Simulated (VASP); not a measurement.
A convergence study with VASP on InN (space group no. 216 when undisturbed): one setting is varied, all else stays as given below, so the limit is that of these other settings. One atom is moved off its site, so that forces are finite.

```yaml
crystal:
  lattice:
    - [0.00000, 2.47755, 2.47755]
    - [2.47755, 0.00000, 2.47755]
    - [2.47755, 2.47755, 0.00000]
  atoms:
    - { symbol: In, position: [0.00583, 0.00583, 0.00583] }
    - { symbol: N, position: [0.25000, 0.25000, 0.25000] }
```

Calculation: LDA (Ceperley-Alder, Perdew-Zunger), VASP's LDA PAW potentials (set 64) (plane waves; VASP). The tightest run used: 960 eV cut-off, 9×9×9 Γ-centred mesh, Fermi-Dirac smearing of 0.020 eV, potentials In_d N.

Question: The settings run are ENCUT = 140; ENCUT = 160; ENCUT = 180; ENCUT = 200; ENCUT = 220; ENCUT = 240; ENCUT = 280; ENCUT = 320; ENCUT = 360; ENCUT = 440; ENCUT = 480; ENCUT = 540; ENCUT = 600; ENCUT = 700; ENCUT = 800; ENCUT = 960. From which on does the energy per atom stay within 0.01 eV/atom of the tightest run?

Answer: From ENCUT = 320 on: it is off by 0.0082 there and by no more than 0.01 in any finer run, while ENCUT = 280 is off by 0.0249.
```csv
setting,E (eV/atom),pressure (GPa),largest force (eV/Å),plane waves,difference judged (eV/atom)
ENCUT = 140,-2.4625,-472.14,0.875,125,3.7057
ENCUT = 160,-5.0565,-226.73,0.523,150,1.1116
ENCUT = 180,-5.9104,-119.87,0.642,175,0.2577
ENCUT = 200,-6.0246,-73.25,0.651,203,0.1435
ENCUT = 220,-6.1098,-48.70,0.604,232,0.0583
ENCUT = 240,-6.1684,-35.15,0.527,271,0.0002
ENCUT = 280,-6.1432,-20.62,0.539,332,0.0249
ENCUT = 320,-6.1599,-12.07,0.549,411,0.0082
ENCUT = 360,-6.1648,-6.22,0.550,495,0.0033
ENCUT = 440,-6.1664,-1.52,0.552,650,0.0017
ENCUT = 480,-6.1666,-0.89,0.553,745,0.0015
ENCUT = 540,-6.1663,-0.69,0.552,893,0.0018
ENCUT = 600,-6.1665,-0.70,0.552,1026,0.0016
ENCUT = 700,-6.1674,-0.74,0.552,1299,0.0007
ENCUT = 800,-6.1680,-0.67,0.553,1584,0.0002
ENCUT = 960,-6.1681,-0.64,0.553,2085,0.0000
```

Left out are rungs that failed or repeat a setting and relaxations that didn't move; long series are thinned to 24 rows.

The structure is a typed InN crystal (space group no. 216). The cell was not relaxed at this level, it is distorted from the ideal structure.
